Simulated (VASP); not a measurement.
# MnCl2 (Fm-3m) in VASP: a series of runs

One crystal, MnCl2, is run at these levels: r2SCAN+U; tasks: single point.

Program: VASP 6.6.1. These are calculated values, not measurements. Logs are shortened: lines on timing, memory, paths and dates and some standing lists are left out, and cuts for length are marked.

## 1. The structure

The structure is cubic, space group Fm-3m (No. 225). Conventional cell: a = 6.327 Å, b = 6.327 Å, c = 6.327 Å, α = 90.00°, β = 90.00°, γ = 90.00°. Mn (site symmetry m-3m) is surrounded by 8 Cl at 2.74 Å. Cl (site symmetry -43m) is surrounded by 4 Mn at 2.74 Å.

The cell comes from a database or a generator and needn't be the stable form of this composition.

## 2. Single point, r2SCAN+U, collinear spin, antiferromagnetic start

INCAR reads:

```
SYSTEM = MnCl2
PREC     = Accurate       ! precision mode
ENCUT    = 520            ! plane-wave cutoff, eV
EDIFF    = 1E-7           ! SCF threshold, eV
ISMEAR   = 0              ! smearing method
SIGMA    = 0.05           ! smearing width, eV
LREAL    = .FALSE.        ! projectors in reciprocal space
LASPH    = .TRUE.         ! aspherical terms in the spheres
NELM     = 100            ! most SCF steps
ALGO     = Normal         ! electronic algorithm
ISIF     = 2              ! what is computed and relaxed
LWAVE    = .FALSE.        ! write WAVECAR
LCHARG   = .TRUE.         ! write CHGCAR
ISPIN    = 2              ! spin polarisation
MAGMOM   = 4 -4 0 0 0 0   ! initial moments
LORBIT   = 11             ! projections on sites
LMAXMIX  = 4              ! l up to which the mixer works
LDAU     = .TRUE.         ! DFT+U
LDAUTYPE = 2            
LDAUL    = 2 -1           ! shell
LDAUU    = 6 0            ! U, eV
LDAUJ    = 0 0          
LDAUPRINT= 1            
METAGGA  = R2SCAN         ! meta-GGA
LMIXTAU  = .TRUE.       
LELF     = .TRUE.         ! ELF
LVHAR    = .TRUE.
```

KPOINTS reads:

```
regular mesh
0
G
  5 5 5
  0 0 0
```

POSCAR reads:

```
MnCl2
1.0
    6.3274493800      3.1637246900      3.1637246900
    3.1637246900      6.3274493800      3.1637246900
    3.1637246900      3.1637246900      6.3274493800
Mn Cl
2 4
Direct
    0.0000000000      0.0000000000      0.0000000000
    0.5000000000      0.5000000000      0.5000000000
    0.1250000000      0.1250000000      0.1250000000
    0.6250000000      0.6250000000      0.6250000000
    0.3750000000      0.3750000000      0.3750000000
    0.8750000000      0.8750000000      0.8750000000
```

Potentials or basis: VASP PAW PBE potentials, release 64 (Mn_pv, Cl).

Run with:

```bash
$ cat potpaw_PBE.64/Mn_pv/POTCAR potpaw_PBE.64/Cl/POTCAR > POTCAR
$ mpirun -np 1 vasp_std > vasp.out
```

OUTCAR:

```text
SYSTEM = MnCl2
   PREC = Accurate
   ENCUT = 520
   EDIFF = 1E-7
   ISMEAR = 0
   LREAL = .FALSE.
   LASPH = .TRUE.
   NELM = 100
   ISIF = 2
   ISPIN = 2
   LORBIT = 11
   METAGGA = R2SCAN

 ion  position               nearest neighbor table
   1  0.000  0.000  0.000-   4 2.74   4 2.74   4 2.74   3 2.74   6 2.74   5 2.74   5 2.74   5 2.74

   2  0.500  0.500  0.500-   3 2.74   3 2.74   3 2.74   4 2.74   5 2.74   6 2.74   6 2.74   6 2.74

   3  0.125  0.125  0.125-   1 2.74   2 2.74   2 2.74   2 2.74
   4  0.625  0.625  0.625-   2 2.74   1 2.74   1 2.74   1 2.74
   5  0.375  0.375  0.375-   1 2.74   1 2.74   1 2.74   2 2.74
   6  0.875  0.875  0.875-   2 2.74   2 2.74   2 2.74   1 2.74

  LATTYP: Found a trigonal (rhomboedric) cell.
 ALAT       =     7.7495111771
 COS(alpha) =     0.8333333333

  Lattice vectors:

 A1 = (   6.3274493800,   3.1637246900,   3.1637246900)
 A2 = (   3.1637246900,   6.3274493800,   3.1637246900)
 A3 = (   3.1637246900,   3.1637246900,   6.3274493800)

Analysis of symmetry for initial positions (statically):
=====================================================================
 Subroutine PRICEL returns following result:

  LATTYP: Found a face centered cubic cell.
 ALAT       =     6.3274493800
[... 12 lines left out ...]
 Subroutine GETGRP returns: Found 12 space group operations
 (whereof 12 operations were pure point group operations)
 out of a pool of 12 trial point group operations.

The static configuration has the point symmetry D_3d.

Analysis of symmetry for dynamics (positions and initial velocities):
=====================================================================
 Subroutine PRICEL returns following result:

  LATTYP: Found a face centered cubic cell.
 ALAT       =     6.3274493800
[... 12 lines left out ...]
 Subroutine GETGRP returns: Found 12 space group operations
 (whereof 12 operations were pure point group operations)
 out of a pool of 12 trial point group operations.

The dynamic configuration has the point symmetry D_3d.

Analysis of structural, dynamic, and magnetic symmetry:
=====================================================================
 Subroutine PRICEL returns following result:

  LATTYP: Found a face centered cubic cell.
 ALAT       =     6.3274493800
[... 12 lines left out ...]
 Subroutine GETGRP returns: Found 12 space group operations
 (whereof 12 operations were pure point group operations)
 out of a pool of 12 trial point group operations.

The overall configuration has the point symmetry D_3d.

 Subroutine INISYM returns: Found 12 space group operations
 (whereof 12 operations are pure point group operations),
 and found     2 'primitive' translations

----------------------------------------------------------------------------------------

                                     Primitive cell

  volume of cell :      63.3324

  direct lattice vectors                    reciprocal lattice vectors
     0.000000000 -3.163724690  3.163724690     0.158041565 -0.158041565  0.158041565
    -3.163724690 -0.000000000  3.163724690    -0.158041565  0.158041565  0.158041565
    -3.163724690 -3.163724690  0.000000000    -0.158041565 -0.158041565 -0.158041565

  length of vectors
     4.474182364  4.474182364  4.474182364     0.273736020  0.273736020  0.273736020

  position of ions in fractional coordinates (direct lattice)
     0.000000000  0.000000000  0.000000000
     0.250000000  0.250000000  0.250000000
     0.750000000  0.750000000  0.750000000

  ion indices of the primitive-cell ions
   primitive index   ion index
                 1           1
                 2           3
                 3           6

----------------------------------------------------------------------------------------

 KPOINTS: regular mesh

[... 120 lines left out ...]
  0.0271  0.0001 -0.0000  0.0001 -0.0000
  0.0001  0.0271  0.0000  0.0001 -0.0000
 -0.0000  0.0000  0.0040  0.0000 -0.0000
  0.0001  0.0001  0.0000  0.0271  0.0000
 -0.0000 -0.0000 -0.0000  0.0000  0.0040

 occupancies and eigenvectors

  o =  0.0040  v =  0.0000  0.0000  0.0000  0.0000  0.0000  0.0003 -0.0001  0.9918 -0.0002  0.1279      0.0000  0.0000  0.0000  0.0000  0.0000  0.0000  0.0000  0.0000  0.0000  0.0000
  o =  0.0040  v =  0.0000  0.0000  0.0000  0.0000  0.0000 -0.0000  0.0002 -0.1279 -0.0002  0.9918      0.0000  0.0000  0.0000  0.0000  0.0000  0.0000  0.0000  0.0000  0.0000  0.0000
  o =  0.0270  v =  0.0000  0.0000  0.0000  0.0000  0.0000 -0.2669  0.8017  0.0001 -0.5348 -0.0003      0.0000  0.0000  0.0000  0.0000  0.0000  0.0000  0.0000  0.0000  0.0000  0.0000
  o =  0.0270  v =  0.0000  0.0000  0.0000  0.0000  0.0000  0.7716 -0.1547 -0.0003 -0.6170 -0.0001      0.0000  0.0000  0.0000  0.0000  0.0000  0.0000  0.0000  0.0000  0.0000  0.0000
  o =  0.0272  v =  0.0000  0.0000  0.0000  0.0000  0.0000  0.5774  0.5774 -0.0000  0.5774  0.0000      0.0000  0.0000  0.0000  0.0000  0.0000  0.0000  0.0000  0.0000  0.0000  0.0000
  o =  0.9485  v =  0.0001 -0.0002 -0.3056  0.0002  0.9522  0.0000  0.0000  0.0000  0.0000  0.0000      0.0000  0.0000  0.0000  0.0000  0.0000  0.0000  0.0000  0.0000  0.0000  0.0000
  o =  0.9485  v =  0.0002 -0.0000 -0.9522 -0.0002 -0.3056  0.0000  0.0000  0.0000  0.0000  0.0000      0.0000  0.0000  0.0000  0.0000  0.0000  0.0000  0.0000  0.0000  0.0000  0.0000
  o =  0.9638  v =  0.5774  0.5774  0.0000  0.5774 -0.0000  0.0000  0.0000  0.0000  0.0000  0.0000      0.0000  0.0000  0.0000  0.0000  0.0000  0.0000  0.0000  0.0000  0.0000  0.0000
  o =  0.9639  v = -0.7967  0.2438 -0.0003  0.5530 -0.0001  0.0000  0.0000  0.0000  0.0000  0.0000      0.0000  0.0000  0.0000  0.0000  0.0000  0.0000  0.0000  0.0000  0.0000  0.0000
  o =  0.9639  v =  0.1785 -0.7793  0.0001  0.6007 -0.0003  0.0000  0.0000  0.0000  0.0000  0.0000      0.0000  0.0000  0.0000  0.0000  0.0000  0.0000  0.0000  0.0000  0.0000  0.0000

atom =   2  type =  1  l = 2

 onsite density matrix

spin component  1

  0.0271  0.0001 -0.0000  0.0001  0.0000
  0.0001  0.0271  0.0000  0.0001 -0.0000
 -0.0000  0.0000  0.0040  0.0000 -0.0000
  0.0001  0.0001  0.0000  0.0271  0.0000
  0.0000 -0.0000 -0.0000  0.0000  0.0040

spin component  2

  0.9639 -0.0000  0.0000 -0.0000  0.0000
 -0.0000  0.9639 -0.0000 -0.0000  0.0000
  0.0000 -0.0000  0.9485 -0.0000  0.0000
 -0.0000 -0.0000 -0.0000  0.9639 -0.0000
  0.0000  0.0000  0.0000 -0.0000  0.9485

 occupancies and eigenvectors

  o =  0.0040  v = -0.0003  0.0001 -0.9979  0.0001 -0.0654  0.0000  0.0000  0.0000  0.0000  0.0000      0.0000  0.0000  0.0000  0.0000  0.0000  0.0000  0.0000  0.0000  0.0000  0.0000
  o =  0.0040  v = -0.0000  0.0002 -0.0654 -0.0002  0.9979  0.0000  0.0000  0.0000  0.0000  0.0000      0.0000  0.0000  0.0000  0.0000  0.0000  0.0000  0.0000  0.0000  0.0000  0.0000
  o =  0.0270  v = -0.0779 -0.6650  0.0000  0.7428  0.0003  0.0000  0.0000  0.0000  0.0000  0.0000      0.0000  0.0000  0.0000  0.0000  0.0000  0.0000  0.0000  0.0000  0.0000  0.0000
  o =  0.0270  v = -0.8128  0.4738  0.0003  0.3390 -0.0000  0.0000  0.0000  0.0000  0.0000  0.0000      0.0000  0.0000  0.0000  0.0000  0.0000  0.0000  0.0000  0.0000  0.0000  0.0000
  o =  0.0272  v = -0.5774 -0.5774  0.0000 -0.5774 -0.0000  0.0000  0.0000  0.0000  0.0000  0.0000      0.0000  0.0000  0.0000  0.0000  0.0000  0.0000  0.0000  0.0000  0.0000  0.0000
  o =  0.9485  v =  0.0000  0.0000  0.0000  0.0000  0.0000  0.0000 -0.0002 -0.1987  0.0002  0.9801      0.0000  0.0000  0.0000  0.0000  0.0000  0.0000  0.0000  0.0000  0.0000  0.0000
  o =  0.9485  v =  0.0000  0.0000  0.0000  0.0000  0.0000  0.0002 -0.0001 -0.9801 -0.0002 -0.1987      0.0000  0.0000  0.0000  0.0000  0.0000  0.0000  0.0000  0.0000  0.0000  0.0000
  o =  0.9638  v =  0.0000  0.0000  0.0000  0.0000  0.0000  0.5774  0.5774  0.0000  0.5774 -0.0000      0.0000  0.0000  0.0000  0.0000  0.0000  0.0000  0.0000  0.0000  0.0000  0.0000
  o =  0.9639  v =  0.0000  0.0000  0.0000  0.0000  0.0000 -0.8141  0.3532 -0.0003  0.4609 -0.0000      0.0000  0.0000  0.0000  0.0000  0.0000  0.0000  0.0000  0.0000  0.0000  0.0000
  o =  0.9639  v =  0.0000  0.0000  0.0000  0.0000  0.0000  0.0622 -0.7361  0.0000  0.6740 -0.0003      0.0000  0.0000  0.0000  0.0000  0.0000  0.0000  0.0000  0.0000  0.0000  0.0000

 number of electron      53.9999990 magnetization       0.0000000

 Free energy of the ion-electron system (eV)
  ---------------------------------------------------
  ext. energy  EPLUGINS =         0.00000000
  ---------------------------------------------------
  free energy    TOTEN  =       -59.57252902 eV

  energy without entropy =      -59.57252902  energy(sigma->0) =      -59.57252902

 E-fermi :   2.7054     XC(G=0):  -9.9511

 val. band max:        2.3456441411   @ k =  -0.4000   0.4000   0.0000
 cond. band min:       6.4927555496   @ k =   0.0000   0.0000   0.0000
 fundamental gap:      4.1471114085
 Fermi energy:         2.7053695020

 spin component 1

 k-point     1 :       0.0000    0.0000    0.0000
  band No.  band energies     occupation
      1     -49.4885      1.00000
      2     -49.4885      1.00000
      3     -49.4885      1.00000
      4     -42.8199      1.00000
      5     -42.8181      1.00000
      6     -42.8181      1.00000
[... 654 lines left out ...]
     31       8.7066      0.00000
     32       8.9340      0.00000
 Fermi energy:         2.7053695020

 spin component 2

 k-point     1 :       0.0000    0.0000    0.0000
  band No.  band energies     occupation
      1     -49.4885      1.00000
      2     -49.4885      1.00000
      3     -49.4885      1.00000
      4     -42.8199      1.00000
      5     -42.8181      1.00000
      6     -42.8181      1.00000
[... 654 lines left out ...]
     31       8.7066      0.00000
     32       8.9340      0.00000

------------------------ aborting loop because EDIFF is reached ----------------------------------------

  FORCE on cell =-STRESS in cart. coord.  units (eV):
  Direction    XX          YY          ZZ          XY          YZ          ZX
  --------------------------------------------------------------------------------------
  -------------------------------------------------------------------------------------
  Total        1.6581319      1.6581319      1.6581319      0.0058966      0.0058966      0.0058966
  in kB       20.9736307     20.9736307     20.9736307      0.0745862      0.0745862      0.0745862
  external PRESSURE =      20.9736307 kB  Pullay stress =       0.0000000 kB

 VOLUME and BASIS-vectors are now :
 -----------------------------------------------------------------------------
  energy-cutoff  :      520.00
  volume of cell :      126.66
      direct lattice vectors                 reciprocal lattice vectors
     6.327449380  3.163724690  3.163724690     0.237062347 -0.079020782 -0.079020782
     3.163724690  6.327449380  3.163724690    -0.079020782  0.237062347 -0.079020782
     3.163724690  3.163724690  6.327449380    -0.079020782 -0.079020782  0.237062347

 POSITION                                       TOTAL-FORCE (eV/Angst)
 -----------------------------------------------------------------------------------
      0.00000      0.00000      0.00000        -0.000000      0.000000      0.000000
      6.32745      6.32745      6.32745        -0.000000      0.000000      0.000000
      1.58186      1.58186      1.58186        -0.002589     -0.002589     -0.002589
      7.90931      7.90931      7.90931        -0.002589     -0.002589     -0.002589
      4.74559      4.74559      4.74559         0.002589      0.002589      0.002589
     11.07304     11.07304     11.07304         0.002589      0.002589      0.002589
 -----------------------------------------------------------------------------------
    total drift:                                0.000000      0.000000      0.000000

  FREE ENERGIE OF THE ION-ELECTRON SYSTEM (eV)
  ---------------------------------------------------
  free  energy   TOTEN  =       -59.5725290201 eV

  energy  without entropy=      -59.5725290201  energy(sigma->0) =      -59.57252902

 total charge

# of ion       s       p       d       tot
------------------------------------------
    1        0.152   6.096   4.864  11.112
    2        0.152   6.096   4.864  11.112
    3        1.610   3.603   0.000   5.213
    4        1.610   3.603   0.000   5.213
    5        1.610   3.603   0.000   5.213
    6        1.610   3.603   0.000   5.213
--------------------------------------------------
tot          6.744  26.606   9.728  43.078

 magnetization (x)

# of ion       s       p       d       tot
------------------------------------------
    1        0.026   0.018   4.690   4.734
    2       -0.026  -0.018  -4.690  -4.734
    3       -0.003  -0.007   0.000  -0.010
    4        0.003   0.007   0.000   0.010
    5        0.003   0.007   0.000   0.010
    6       -0.003  -0.007   0.000  -0.010
--------------------------------------------------
tot         -0.000   0.000   0.000  -0.000
```

It took 19 min on 1 thread of Intel Xeon 6975P-C (Granite Rapids), shared host; peak memory 0.77 GiB.

Results:

| Quantity | Value |
| --- | --- |
| Free energy | -59.5725 eV |
| Pressure | 2.1 GPa |
| Band gap on the k mesh | 4.15 eV |
| Net moment | 0.00 μB per cell |
| Site moments | Mn +4.73, -4.73; Cl -0.01, +0.01 μB |
| Valence electrons inside the program's atomic spheres | Mn 11.11; Cl 5.21 |

Eigenvalues of the final occupation matrices:
```csv
site,spin,trace,eigenvalues
site 1 d,1,4.79,0.95 0.95 0.96 0.96 0.96
site 1 d,2,0.09,0.00 0.00 0.03 0.03 0.03
site 2 d,1,0.09,0.00 0.00 0.03 0.03 0.03
site 2 d,2,4.79,0.95 0.95 0.96 0.96 0.96
```

Caveat: the PAW data sets were made with another functional, which shifts forces and pressure a little; an odd mesh through Γ misses points on the zone boundary, where band edges often lie.

(Continued in part 2 of 2.)
